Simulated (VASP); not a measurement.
Here is the system:

```xyz
2
Lattice="1.5898 -2.7536 0.0000 1.5898 2.7536 0.0000 0.0000 0.0000 5.1253" Properties=species:S:1:pos:R:3 pbc="T T T"
Zr     1.5898     0.9179     1.2813
Zr     1.5898    -0.9179     3.8440
```

All values below come from PBEsol GGA, VASP's PBE PAW potentials (set 64) (plane waves; VASP 6.6.1). Run with 480 eV cut-off, 18×18×10 Γ-centred mesh, first-order Methfessel-Paxton smearing of 0.10 eV, potentials Zr_sv.

Each row applies one change to this cell, which was relaxed at other settings and keeps the small stress of the first row; at a fixed cut-off the stress holds a Pulay part, so it need not integrate to ΔE exactly. Stress is in GPa, positive when the cell is compressed.

| change | ΔE (meV/atom) | σxx | σyy | σzz | largest shear component, with its sign (GPa) | largest force (eV/Å) |
|---|---|---|---|---|---|---|
| none | 0.0 | 0.34 | 0.34 | -0.11 | 0.00 | 0.000 |
| isotropic strain of +0.5 % | 1.1 | -1.07 | -1.07 | -1.62 | 0.00 | 0.000 |
| isotropic strain of -0.5 % | 2.0 | 1.83 | 1.83 | 1.49 | 0.00 | 0.000 |
| isotropic strain of +1.0 % | 5.1 | -2.41 | -2.41 | -3.05 | 0.00 | 0.000 |
| isotropic strain of -1.0 % | 7.3 | 3.38 | 3.38 | 3.18 | 0.00 | 0.000 |
| isotropic strain of +1.5 % | 12.1 | -3.68 | -3.68 | -4.40 | 0.00 | 0.000 |
| isotropic strain of -1.5 % | 15.8 | 5.01 | 5.01 | 4.99 | 0.00 | 0.000 |
| isotropic strain of +2.0 % | 21.9 | -4.88 | -4.88 | -5.67 | 0.00 | 0.000 |
| isotropic strain of -2.0 % | 27.8 | 6.70 | 6.70 | 6.92 | 0.00 | 0.000 |
| isotropic strain of +2.5 % | 34.4 | -6.03 | -6.03 | -6.88 | 0.00 | 0.000 |
| isotropic strain of -2.5 % | 43.3 | 8.46 | 8.46 | 8.98 | 0.00 | 0.000 |
| isotropic strain of +3.0 % | 49.5 | -7.11 | -7.11 | -8.01 | 0.00 | 0.000 |
| isotropic strain of -3.0 % | 62.4 | 10.32 | 10.32 | 11.17 | 0.00 | 0.000 |

Failed runs are left out, and for metals the shear rows, which the mesh's noise covers.

The compound is Zr in the hcp structure.
